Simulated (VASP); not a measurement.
Level of theory: PBEsol GGA, VASP's PBE PAW potentials (set 64) (plane waves; VASP).

VASP ran on this input.

File POSCAR:
```
MnAs
1.0
  1.7858695866  -3.0932164180   0.0000000000
  1.7858695866   3.0932164180   0.0000000000
  0.0000000000   0.0000000000   5.3042847323
Mn As
2 2
Cartesian
  0.0000000000   0.0000000000   2.6521423662
  0.0000000000   0.0000000000   0.0000000000
  1.7858695866   1.0310742015   1.3260711831
  1.7858695866  -1.0310742015   3.9782135492
```

**KPOINTS**
```
Automatic mesh
0
Gamma
9 9 5
0 0 0
```

### INCAR
```
SYSTEM = MnAs
PREC = Accurate
ENCUT = 400
EDIFF = 1E-8
NELM = 100
ALGO = Normal
LREAL = .FALSE.
LASPH = .TRUE.
ISMEAR = 1
SIGMA = 0.1
GGA = PS
LMAXMIX = 4
ISPIN = 2
MAGMOM = 2.4 2.4 -0.1 -0.1
LORBIT = 10
LWAVE = .FALSE.
LCHARG = .FALSE.
IBRION = 1
ISIF = 2
NSW = 30
EDIFFG = -0.001
```

POTCAR, in this order: Mn_pv As (PBE.64 set). Program: vasp_std.

Predict the energy per atom (σ→0), cell moment, band gap (on the k-mesh).

The energy per atom (σ→0) comes out as -7.631 eV/atom, the cell moment comes out as 4.77 μB and the band gap (on the k-mesh) comes out as none (metal, semimetal or under 0.01 eV).

### OSZICAR
```
...
DAV:  13    -0.305251172294E+02    0.70316E-05   -0.33710E-05  3584   0.364E-02    0.245E-02
DAV:  14    -0.305251195726E+02   -0.23431E-05   -0.11525E-05  3888   0.316E-02    0.670E-03
DAV:  15    -0.305251183808E+02    0.11917E-05   -0.74651E-07  3712   0.655E-03    0.302E-03
DAV:  16    -0.305251179056E+02    0.47528E-06   -0.24244E-07  3792   0.321E-03    0.893E-04
DAV:  17    -0.305251178934E+02    0.12153E-07   -0.26989E-08  2544   0.905E-04    0.369E-04
DAV:  18    -0.305251179175E+02   -0.24119E-07   -0.18493E-09  1776   0.294E-04    0.149E-04
DAV:  19    -0.305251179090E+02    0.85756E-08   -0.35790E-10  1760   0.134E-04
   1 F= -.30525118E+02 E0= -.30525850E+02  d E =-.305251E+02  mag=     4.7691
```

The compound is MnAs in the NiAs type structure. It was relaxed first, which changed the volume by -14 %. The start is the result of an earlier pass.
